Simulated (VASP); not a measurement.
Calculation: PBEsol GGA, VASP's PBE PAW potentials (set 64) (plane waves; VASP).

Gaps are without spin-orbit coupling.

### Question
Order these relaxed crystals by band gap, smallest first: Li2S, Fm-3m (225); WS2, R3m (160); MgH2, P4_2/mnm (136); ZrSe2, P-3m1 (164).

### Answer
ZrSe2, P-3m1 (164) (0.11 eV), WS2, R3m (160) (1.15 eV), Li2S, Fm-3m (225) (3.20 eV), MgH2, P4_2/mnm (136) (3.52 eV)
